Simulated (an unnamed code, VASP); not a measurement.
**Sc2C: VASP beside the unnamed code**

Wanted: the spread between two codes on one cell, functional and k mesh. The cell is taken from a series of runs on this material, whose earlier steps may have relaxed, scaled, displaced or heated it; both programs get it as it stands.

Calculated with the unnamed code; plane waves, with VASP 6.6.1 beside it; PBEsol.

## 1. The starting structure

The cell holds 3 atoms: 1 C and 2 Sc. Cell: a = 3.276 Å, b = 3.276 Å, c = 28.600 Å, α = 90.0°, β = 90.0°, γ = 120.0°. Vacuum lies along c.

## 2. VASP: zone-centre phonons, PBEsol

Second derivatives magnify differences that forces hide, and they need a tight electronic threshold.

Lines of VASP's logs that name or quote its potential files are left out.

Contents of INCAR:

```
SYSTEM = Sc2C
PREC = Accurate
ENCUT = 600
EDIFF = 1E-08
NELM = 120
ISMEAR = 1
SIGMA = 0.15
LREAL = .FALSE.
ALGO = Normal
GGA = PS
NBANDS = 19
LASPH = .TRUE.
LORBIT = 11
LWAVE = .FALSE.
LCHARG = .FALSE.
ISIF = 2
IBRION = 8
GGA_COMPAT = .FALSE.
NELMDL = -8
KPAR = 2
```

Contents of POSCAR:

```
Sc2C
1.0
    3.2763015977      0.0000000000      0.0000000000
   -1.6381507989      2.8373604141      0.0000000000
    0.0000000000      0.0000000000     28.6000000000
C Sc
1 2
Direct
    0.0000000000      0.0000000000      0.3496503497
    0.3333333333      0.6666666667      0.3918202981
    0.6666666667      0.3333333333      0.3074804012
```

Contents of KPOINTS:

```
Automatic mesh
0
Gamma
18 18 1
0 0 0
```

The projector-augmented-wave data sets are C and Sc_sv (PBE family, release 64).

The run is started by

```bash
> mpirun -np 2 vasp_std
```

Numbers of over 12 decimals in the logs are rounded to 6 here.

What it wrote:

```text
[banner, memory and clock lines left out]
running    2 mpi-ranks, on    1 nodes
 distrk:  each k-point on    1 cores,    2 groups
 distr:  one band on    1 cores,    1 groups

 POSCAR found type information on POSCAR C Sc
 POSCAR found :  2 types and       3 ions
|                                                                             |
|               ----> ADVICE to this user running VASP <----                  |
|                                                                             |
|     You enforced a specific xc type in the INCAR file but a different       |
|     [... a line on the potential file left out ...]
|     I HOPE YOU KNOW WHAT YOU ARE DOING!                                     |
|                                                                             |

 LDA part: xc-table for (Slater+PW92), standard interpolation
 POSCAR, INCAR and KPOINTS ok, starting setup
 FFT: planning ... GRIDC
 FFT: planning ... GRID_SOFT
 FFT: planning ... GRID
 WAVECAR not read
 entering main loop
       N       E                     dE             d eps       ncg     rms          rms(c)
DAV:   1     0.430841054208E+03    0.43084E+03   -0.11977E+04  1686   0.117E+03
DAV:   2     0.222271227983E+01   -0.42862E+03   -0.42207E+03  2254   0.500E+02
DAV:   3    -0.312242615602E+02   -0.33447E+02   -0.32654E+02  2363   0.155E+02
DAV:   4    -0.325741354419E+02   -0.13499E+01   -0.13455E+01  2356   0.266E+01
DAV:   5    -0.326001849646E+02   -0.26050E-01   -0.26028E-01  2412   0.363E+00
DAV:   6    -0.326005376052E+02   -0.35264E-03   -0.35247E-03  2292   0.481E-01
DAV:   7    -0.326005451356E+02   -0.75304E-05   -0.75281E-05  2348   0.831E-02
DAV:   8    -0.326005453870E+02   -0.25142E-06   -0.25153E-06  2284   0.143E-02    0.176E+01
DAV:   9    -0.235218019002E+02    0.90787E+01   -0.63690E+01  2467   0.597E+01    0.567E+00
DAV:  10    -0.231240008059E+02    0.39780E+00   -0.18936E+00  2353   0.159E+01    0.311E+00
DAV:  11    -0.230235616509E+02    0.10044E+00   -0.41958E-01  2036   0.666E+00    0.641E-01
DAV:  12    -0.230216197531E+02    0.19419E-02   -0.51971E-02  2259   0.180E+00    0.357E-01
DAV:  13    -0.230222939500E+02   -0.67420E-03   -0.11087E-02  2241   0.818E-01    0.102E-01
DAV:  14    -0.230228779624E+02   -0.58401E-03   -0.23388E-03  2340   0.343E-01    0.514E-02
[...]
DAV:  22    -0.230251975392E+02   -0.77492E-05   -0.18230E-07  1892   0.251E-03    0.100E-03
DAV:  23    -0.230252081429E+02   -0.10604E-04   -0.11632E-06  1618   0.518E-03    0.889E-04
DAV:  24    -0.230252101339E+02   -0.19910E-05   -0.24135E-07  1724   0.354E-03    0.218E-04
DAV:  25    -0.230252112942E+02   -0.11603E-05   -0.26699E-08  1230   0.997E-04    0.930E-05
DAV:  26    -0.230252117497E+02   -0.45552E-06   -0.14313E-08  1231   0.704E-04    0.699E-05
DAV:  27    -0.230252118238E+02   -0.74071E-07   -0.14397E-09  1252   0.261E-04    0.439E-05
DAV:  28    -0.230252118651E+02   -0.41324E-07   -0.22649E-09  1133   0.214E-04    0.184E-05
DAV:  29    -0.230252118666E+02   -0.15307E-08    0.40706E-10  1030   0.157E-04
   1 F= -.23025212E+02 E0= -.23026590E+02  d E =0.413504E-02
 Linear response reoptimize wavefunctions to high precision
DAV:   1    -0.230252118671E+02   -0.43838E-09    0.43124E-10  1194   0.129E-04
DAV:   2    -0.230252118671E+02   -0.12733E-10    0.57481E-10   919   0.898E-05
 Linear response DOF=           4
 Linear response progress:
  Degree of freedom:   1/  4
       N       E                     dE             d eps       ncg     rms          rms(c)
RMM:   1    -0.117907824680E+00   -0.11791E+00    0.78528E-02  6948   0.267E+00
RMM:   2    -0.117569136178E+00    0.33869E-03   -0.52595E-03  5907   0.741E-01    0.165E-01
RMM:   3    -0.118206224132E+00   -0.63709E-03   -0.33051E-03  6661   0.288E-01    0.891E-02
RMM:   4    -0.119199097603E+00   -0.99287E-03   -0.98242E-04  6436   0.200E-01    0.153E-02
RMM:   5    -0.119138787302E+00    0.60310E-04   -0.14574E-04  7084   0.583E-02    0.105E-02
RMM:   6    -0.119124860199E+00    0.13927E-04   -0.16346E-05  6649   0.195E-02    0.145E-03
RMM:   7    -0.119126359561E+00   -0.14994E-05   -0.25040E-06  6987   0.844E-03    0.830E-04
RMM:   8    -0.119124899373E+00    0.14602E-05   -0.46197E-07  6793   0.282E-03    0.281E-04
RMM:   9    -0.119124704451E+00    0.19492E-06   -0.10358E-07  6862   0.116E-03    0.451E-05
RMM:  10    -0.119125015163E+00   -0.31071E-06   -0.42067E-08  7357   0.559E-04    0.173E-05
RMM:  11    -0.119125053319E+00   -0.38156E-07   -0.34361E-08  7242   0.378E-04    0.831E-06
RMM:  12    -0.119125067965E+00   -0.14645E-07   -0.32989E-08  6900   0.333E-04    0.134E-06
RMM:  13    -0.119125072232E+00   -0.42677E-08   -0.32905E-08  6897   0.315E-04    0.858E-07
 first order change of Fermi-energy   0.11372E-01
 force on displaced ion       1 direction 1 :  -9.711   0.000   0.000
 Linear response progress:
  Degree of freedom:   2/  4
       N       E                     dE             d eps       ncg     rms          rms(c)
RMM:   1    -0.134671057437E+00   -0.13467E+00    0.11101E-01  2848   0.223E+00
RMM:   2    -0.136618489582E+00   -0.19474E-02   -0.41621E-03  2237   0.697E-01    0.310E-01
RMM:   3    -0.135951064189E+00    0.66743E-03   -0.23512E-03  2367   0.565E-01    0.211E-01
RMM:   4    -0.137320054923E+00   -0.13690E-02   -0.19010E-03  2177   0.407E-01    0.117E-01
RMM:   5    -0.137020978024E+00    0.29908E-03   -0.82424E-04  2225   0.287E-01    0.468E-02
RMM:   6    -0.137096300847E+00   -0.75323E-04   -0.22497E-04  2331   0.903E-02    0.105E-02
RMM:   7    -0.137044883161E+00    0.51418E-04   -0.52296E-05  2606   0.331E-02    0.494E-03
RMM:   8    -0.137083977264E+00   -0.39094E-04   -0.12737E-05  2768   0.152E-02    0.191E-03
RMM:   9    -0.137079259814E+00    0.47175E-05   -0.90365E-07  2404   0.666E-03    0.720E-04
RMM:  10    -0.137087575015E+00   -0.83152E-05   -0.21329E-07  2907   0.247E-03    0.274E-04
RMM:  11    -0.137090250346E+00   -0.26753E-05    0.56495E-09  2666   0.142E-03    0.103E-04
RMM:  12    -0.137091198641E+00   -0.94829E-06   -0.39773E-08  2689   0.602E-04    0.579E-05
RMM:  13    -0.137091519160E+00   -0.32052E-06   -0.78435E-08  2665   0.405E-04    0.349E-05
RMM:  14    -0.137091279024E+00    0.24014E-06   -0.65268E-08  2756   0.318E-04    0.155E-05
RMM:  15    -0.137091257246E+00    0.21777E-07   -0.68486E-08  2816   0.276E-04    0.124E-05
RMM:  16    -0.137091209456E+00    0.47791E-07   -0.98906E-08  2726   0.266E-04    0.667E-06
RMM:  17    -0.137091232956E+00   -0.23500E-07   -0.10130E-07  2875   0.249E-04    0.520E-06
RMM:  18    -0.137091220896E+00    0.12060E-07   -0.11214E-07  2731   0.252E-04    0.153E-06
RMM:  19    -0.137091227005E+00   -0.61088E-08   -0.12310E-07  2938   0.244E-04    0.179E-06
RMM:  20    -0.137091214515E+00    0.12490E-07   -0.84019E-08  2794   0.246E-04    0.104E-06
RMM:  21    -0.137091211840E+00    0.26750E-08   -0.78569E-08  2666   0.242E-04    0.359E-07
 first order change of Fermi-energy   0.26510E-01
 force on displaced ion       1 direction 3 :  -0.000   0.000  -3.454
 Linear response progress:
  Degree of freedom:   3/  4
       N       E                     dE             d eps       ncg     rms          rms(c)
RMM:   1    -0.736588302122E+00   -0.73659E+00   -0.67093E+01  6272   0.202E+02
RMM:   2    -0.730356548262E+00    0.62318E-02   -0.26618E-01  9598   0.524E+00    0.149E-01
RMM:   3    -0.730787582641E+00   -0.43103E-03   -0.11598E-02 10728   0.957E-01    0.688E-02
RMM:   4    -0.729867128494E+00    0.92045E-03   -0.17959E-03 12848   0.277E-01    0.331E-02
RMM:   5    -0.729346038514E+00    0.52109E-03   -0.18059E-04 12978   0.920E-02    0.757E-03
RMM:   6    -0.729418556437E+00   -0.72518E-04   -0.28992E-05 11136   0.449E-02    0.547E-03
RMM:   7    -0.729447017945E+00   -0.28462E-04   -0.77372E-06 11514   0.232E-02    0.322E-03
RMM:   8    -0.729470115070E+00   -0.23097E-04   -0.32481E-06 12948   0.993E-03    0.227E-03
RMM:   9    -0.729522139734E+00   -0.52025E-04   -0.11691E-06 12014   0.630E-03    0.437E-04
RMM:  10    -0.729519867236E+00    0.22725E-05   -0.43341E-07 12396   0.330E-03    0.123E-04
RMM:  11    -0.729520149661E+00   -0.28242E-06   -0.22679E-07 13198   0.207E-03    0.666E-05
RMM:  12    -0.729520512063E+00   -0.36240E-06   -0.16081E-07 12044   0.172E-03    0.286E-05
RMM:  13    -0.729520536489E+00   -0.24426E-07   -0.11599E-07 13315   0.149E-03    0.228E-05
RMM:  14    -0.729520752618E+00   -0.21613E-06   -0.10786E-07 12744   0.140E-03    0.132E-05
[...]
RMM:  19    -0.729520960041E+00   -0.36985E-08   -0.13252E-07 13562   0.126E-03    0.264E-06
RMM:  20    -0.729520950001E+00    0.10040E-07   -0.12284E-07 13465   0.125E-03    0.556E-06
RMM:  21    -0.729520966027E+00   -0.16026E-07   -0.11421E-07 13653   0.125E-03    0.270E-06
RMM:  22    -0.729520970599E+00   -0.45715E-08   -0.10828E-07 14336   0.124E-03    0.187E-06
RMM:  23    -0.729520982500E+00   -0.11901E-07   -0.10494E-07 14135   0.124E-03    0.297E-07
RMM:  24    -0.729520990829E+00   -0.83291E-08   -0.10204E-07 14790   0.124E-03    0.102E-06
RMM:  25    -0.729520988965E+00    0.18638E-08   -0.10023E-07 13711   0.124E-03    0.272E-07
RMM:  26    -0.729520988125E+00    0.84077E-09   -0.99784E-08 12748   0.123E-03    0.775E-08
 first order change of Fermi-energy   0.61065E-04
 force on displaced ion       2 direction 1 :  -6.321  -0.001  -0.001
 Linear response progress:
  Degree of freedom:   4/  4
       N       E                     dE             d eps       ncg     rms          rms(c)
RMM:   1    -0.886005222066E+00   -0.88601E+00   -0.67885E+01  1409   0.202E+02
RMM:   2    -0.877847672307E+00    0.81575E-02   -0.26580E-01  2196   0.548E+00    0.252E-01
RMM:   3    -0.879101920463E+00   -0.12542E-02   -0.80432E-03  2264   0.100E+00    0.151E-01
RMM:   4    -0.878950191482E+00    0.15173E-03   -0.26224E-03  2195   0.490E-01    0.129E-01
RMM:   5    -0.877753036662E+00    0.11972E-02   -0.46524E-04  2056   0.230E-01    0.318E-02
RMM:   6    -0.877709818015E+00    0.43219E-04   -0.50198E-04  2983   0.830E-02    0.158E-02
RMM:   7    -0.877738281115E+00   -0.28463E-04   -0.35185E-05  2379   0.510E-02    0.933E-03
RMM:   8    -0.877744835398E+00   -0.65543E-05   -0.16930E-05  2811   0.230E-02    0.479E-03
RMM:   9    -0.877782728650E+00   -0.37893E-04   -0.62772E-06  2513   0.168E-02    0.138E-03
RMM:  10    -0.877799582755E+00   -0.16854E-04   -0.21627E-06  2758   0.793E-03    0.762E-04
RMM:  11    -0.877799816392E+00   -0.23364E-06   -0.10137E-06  3055   0.412E-03    0.437E-04
RMM:  12    -0.877796924623E+00    0.28918E-05   -0.65353E-07  2724   0.265E-03    0.142E-04
RMM:  13    -0.877797701903E+00   -0.77728E-06   -0.48801E-07  2889   0.199E-03    0.201E-04
RMM:  14    -0.877797415192E+00    0.28671E-06   -0.30424E-07  2887   0.150E-03    0.140E-04
[...]
RMM:  25    -0.877796284033E+00    0.14738E-07   -0.18894E-07  3048   0.103E-03    0.623E-06
RMM:  26    -0.877796279273E+00    0.47599E-08   -0.18774E-07  3047   0.103E-03    0.521E-06
RMM:  27    -0.877796278391E+00    0.88142E-09   -0.18679E-07  3121   0.102E-03    0.406E-06
RMM:  28    -0.877796281645E+00   -0.32534E-08   -0.18613E-07  3016   0.101E-03    0.183E-06
RMM:  29    -0.877796281478E+00    0.16649E-09   -0.18615E-07  3199   0.101E-03    0.717E-07
RMM:  30    -0.877796283114E+00   -0.16359E-08   -0.18617E-07  3132   0.101E-03    0.257E-07
RMM:  31    -0.877796283522E+00   -0.40738E-09   -0.18577E-07  3002   0.101E-03    0.541E-07
RMM:  32    -0.877796284298E+00   -0.77666E-09   -0.18550E-07  3079   0.101E-03    0.553E-08
 first order change of Fermi-energy  -0.18880E-01
 force on displaced ion       2 direction 3 :  -0.000   0.000  -8.398
 Linear response finished
```

Parts of OUTCAR (step 2):

```text
ion  position               nearest neighbor table
   1  0.000  0.000  0.350-   2 2.24   2 2.24   2 2.24   3 2.24   3 2.24   3 2.24
   2  0.333  0.667  0.392-   1 2.24   1 2.24   1 2.24   3 3.07   3 3.07   3 3.07
   3  0.667  0.333  0.307-   1 2.24   1 2.24   1 2.24   2 3.07   2 3.07   2 3.07

  LATTYP: Found a hexagonal cell.
 ALAT       =     3.2763015977
 C/A-ratio  =     8.7293550814

 Subroutine GETGRP returns: Found 12 space group operations
 (whereof  6 operations were pure point group operations)

The static configuration has the point symmetry C_3v.
 The point group associated with its full space group is D_3d.

 Found     37 irreducible k-points:

   k-points           NKPTS =     37   k-points in BZ     NKDIM =     37   number of bands    NBANDS=     19

   dimension x,y,z NGX =    28 NGY =   28 NGZ =  240
   dimension x,y,z NGXF=    56 NGYF=   56 NGZF=  480

   ENCUT  =  600.0 eV  44.10 Ry    6.64 a.u.   6.54  6.54 57.12*2*pi/ulx,y,z

   NELECT =      26.0000    total number of electrons

 k-points in reciprocal lattice and weights: Automatic mesh
   0.00000000  0.00000000  0.00000000       0.003
   0.05555556 -0.00000000  0.00000000       0.019
   0.11111111 -0.00000000  0.00000000       0.019
   0.16666667  0.00000000  0.00000000       0.019
   0.22222222  0.00000000  0.00000000       0.019
   0.27777778  0.00000000  0.00000000       0.019
   0.33333333  0.00000000  0.00000000       0.019
   0.38888889  0.00000000  0.00000000       0.019
   0.44444444  0.00000000  0.00000000       0.019
[...]
0.33333333  0.27777778  0.00000000       0.037
   0.33333333  0.33333333  0.00000000       0.006

 average (electrostatic) potential at core
       1 -56.0373       2 -52.7043       3 -52.7043

  Total        0.1144157      0.1144157      0.1042572     -0.0000000      0.0000000      0.0000000
  in kB        0.6894961      0.6894961      0.6282785     -0.0000000      0.0000000      0.0000000
  external PRESSURE =       0.6690903 kB  Pullay stress =       0.0000000 kB

  energy-cutoff  :      600.00
  volume of cell :      265.87
      direct lattice vectors                 reciprocal lattice vectors
     3.276301598  0.000000000  0.000000000     0.305222206  0.176220123  0.000000000
    -1.638150799  2.837360414  0.000000000     0.000000000  0.352440245  0.000000000
     0.000000000  0.000000000 28.600000000     0.000000000  0.000000000  0.034965035

 POSITION                                       TOTAL-FORCE (eV/Angst)
 -----------------------------------------------------------------------------------
      0.00000      0.00000     10.00000        -0.000000      0.000000      0.000000
     -0.00000      1.89157     11.20606         0.000000      0.000000      0.051885
      1.63815      0.94579      8.79394        -0.000000     -0.000000     -0.051885
 -----------------------------------------------------------------------------------
    total drift:                               -0.000000      0.000000      0.000023

 Eigenvectors and eigenvalues of the dynamical matrix
 ----------------------------------------------------

   1 f  =   14.965209 THz    94.029179 2PiTHz  499.185625 cm-1    61.891102 meV
             X         Y         Z           dx          dy          dz
      0.000000  0.000000 10.000000     0.449447   -0.824815    0.000000
     -0.000000  1.891574 11.206061    -0.116064    0.212997    0.000000
      1.638151  0.945787  8.793939    -0.116064    0.212997   -0.000000

   2 f  =   14.965209 THz    94.029179 2PiTHz  499.185625 cm-1    61.891102 meV
             X         Y         Z           dx          dy          dz
      0.000000  0.000000 10.000000    -0.824815   -0.449447   -0.000000
     -0.000000  1.891574 11.206061     0.212997    0.116064    0.000000
      1.638151  0.945787  8.793939     0.212997    0.116064   -0.000000

   3 f  =    9.033669 THz    56.760216 2PiTHz  301.330761 cm-1    37.360236 meV
             X         Y         Z           dx          dy          dz
      0.000000  0.000000 10.000000    -0.000000   -0.000000    0.000000
     -0.000000  1.891574 11.206061     0.000000    0.000000   -0.707107
      1.638151  0.945787  8.793939    -0.000000   -0.000000    0.707107

   4 f  =    8.943663 THz    56.194694 2PiTHz  298.328497 cm-1    36.988003 meV
             X         Y         Z           dx          dy          dz
      0.000000  0.000000 10.000000    -0.000000   -0.000000    0.937393
     -0.000000  1.891574 11.206061     0.000000    0.000000   -0.246266
      1.638151  0.945787  8.793939    -0.000000   -0.000000   -0.246266

   5 f  =    6.509059 THz    40.897627 2PiTHz  217.118852 cm-1    26.919295 meV
             X         Y         Z           dx          dy          dz
      0.000000  0.000000 10.000000     0.000000    0.000000   -0.000000
     -0.000000  1.891574 11.206061    -0.338349    0.620902    0.000000
      1.638151  0.945787  8.793939     0.338349   -0.620902    0.000000

   6 f  =    6.509059 THz    40.897627 2PiTHz  217.118852 cm-1    26.919295 meV
             X         Y         Z           dx          dy          dz
      0.000000  0.000000 10.000000     0.000000   -0.000000    0.000000
     -0.000000  1.891574 11.206061    -0.620902   -0.338349   -0.000000
      1.638151  0.945787  8.793939     0.620902    0.338349   -0.000000

   7 f/i=    0.003869 THz     0.024307 2PiTHz    0.129042 cm-1     0.015999 meV
             X         Y         Z           dx          dy          dz
      0.000000  0.000000 10.000000     0.000150    0.343041   -0.000000
     -0.000000  1.891574 11.206061     0.000290    0.664200   -0.000000
      1.638151  0.945787  8.793939     0.000290    0.664200   -0.000000

   8 f/i=    0.003869 THz     0.024307 2PiTHz    0.129042 cm-1     0.015999 meV
             X         Y         Z           dx          dy          dz
      0.000000  0.000000 10.000000    -0.343041    0.000150    0.000000
     -0.000000  1.891574 11.206061    -0.664200    0.000290    0.000000
      1.638151  0.945787  8.793939    -0.664200    0.000290    0.000000

   9 f/i=    0.047557 THz     0.298810 2PiTHz    1.586336 cm-1     0.196680 meV
             X         Y         Z           dx          dy          dz
      0.000000  0.000000 10.000000     0.000000    0.000000    0.348273
     -0.000000  1.891574 11.206061     0.000000    0.000000    0.662837
      1.638151  0.945787  8.793939     0.000000    0.000000    0.662837

 ELASTIC MODULI CONTR FROM IONIC RELAXATION (kBar)
 Direction    XX          YY          ZZ          XY          YZ          ZX
 --------------------------------------------------------------------------------
 XX         -70.6913    -67.4978   -134.1875      0.0000     15.6424     -0.0000
 YY         -67.4978    -70.6913   -134.1875      0.0000    -15.6424      0.0000
 ZZ        -134.1875   -134.1875   -260.6037      0.0000      0.0000      0.0000
 XY           0.0000      0.0000      0.0000     -1.5968      0.0000     12.5994
 YZ          15.6424    -15.6424      0.0000      0.0000   -153.2370      0.0000
 ZX          -0.0000      0.0000      0.0000     12.5994      0.0000    -99.4170
 --------------------------------------------------------------------------------
```

[end of part 1 of 2]

[Lines on the potential files, build, host, timing and source positions are cut from VASP's logs without a mark.]

[Logs are printed without paths, hosts, clocks, repeated set-up lines and the standing remarks that a program may print on its own settings, such as how far it seeks lower states.]

[Hosts, paths, dates, database ids (printed as entryN), source tags and the programs' standing remarks are cut or masked in the printed files.]

[VASP runs that did not converge can be left out without a line of their own.]
